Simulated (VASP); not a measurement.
A convergence study with VASP on EuS (rock salt): a few settings are varied, all else stays as given below, so the limit is that of these other settings. The cell's lengths are 1 % over those of the tabulated start and one atom is moved, so it is off equilibrium.

```yaml
crystal:
  lattice:
    - [0.00000, 3.01485, 3.01485]
    - [3.01485, 0.00000, 3.01485]
    - [3.01485, 3.01485, 0.00000]
  atoms:
    - { symbol: Eu, position: [0.00000, 0.00000, 0.00000] }
    - { symbol: S, position: [0.48995, 0.51005, 0.51005] }
```

Method: PBE GGA, VASP's PBE PAW potentials (set 64) (plane waves; VASP). The last row used: ADDGRID = .TRUE., 500 eV cut-off, 9×9×9 Γ-centred mesh, Gaussian smearing of 0.050 eV, potentials Eu_2 S.

The 4f electrons are frozen in the core of the lanthanide potential, so 4f levels, which can set the real gap, and their magnetism are missing. Gaps are read on the run's mesh, which can miss a band edge.

| setting | E (eV/atom) | pressure (GPa) | gap on the mesh (eV) | plane waves |
|---|---|---|---|---|
| ADDGRID = unset, ENCUT = 200, PREC = Low | -5.2798 | -6.19 | 2.250 | 361 |
| ADDGRID = unset, ENCUT = 200, PREC = Normal | -5.2795 | -6.19 | 2.250 | 361 |
| ADDGRID = .TRUE., ENCUT = 200, PREC = Normal | -5.2795 | -6.19 | 2.250 | 361 |
| ADDGRID = .TRUE., ENCUT = 200, PREC = Accurate | -5.2789 | -6.20 | 2.250 | 361 |
| ADDGRID = unset, ENCUT = 300, PREC = Low | -5.2912 | -3.81 | 2.248 | 656 |
| ADDGRID = unset, ENCUT = 300, PREC = Normal | -5.2909 | -3.81 | 2.248 | 656 |
| ADDGRID = .TRUE., ENCUT = 300, PREC = Normal | -5.2909 | -3.81 | 2.248 | 656 |
| ADDGRID = .TRUE., ENCUT = 300, PREC = Accurate | -5.2908 | -3.82 | 2.248 | 656 |
| ADDGRID = unset, ENCUT = 400, PREC = Low | -5.2914 | -3.72 | 2.246 | 1018 |
| ADDGRID = unset, ENCUT = 400, PREC = Normal | -5.2913 | -3.72 | 2.246 | 1018 |
| ADDGRID = .TRUE., ENCUT = 400, PREC = Normal | -5.2913 | -3.72 | 2.246 | 1018 |
| ADDGRID = .TRUE., ENCUT = 400, PREC = Accurate | -5.2913 | -3.72 | 2.246 | 1018 |
| ADDGRID = unset, ENCUT = 500, PREC = Low | -5.2915 | -3.74 | 2.246 | 1411 |
| ADDGRID = unset, ENCUT = 500, PREC = Normal | -5.2915 | -3.74 | 2.246 | 1411 |
| ADDGRID = .TRUE., ENCUT = 500, PREC = Normal | -5.2915 | -3.74 | 2.246 | 1411 |
| ADDGRID = .TRUE., ENCUT = 500, PREC = Accurate | -5.2915 | -3.74 | 2.246 | 1411 |

Left out are rungs that failed or repeat a setting and relaxations that didn't move; long series are thinned to 24 rows.

The compound is EuS in the rock salt structure. The cell was not relaxed at this level, it is distorted from the ideal structure.
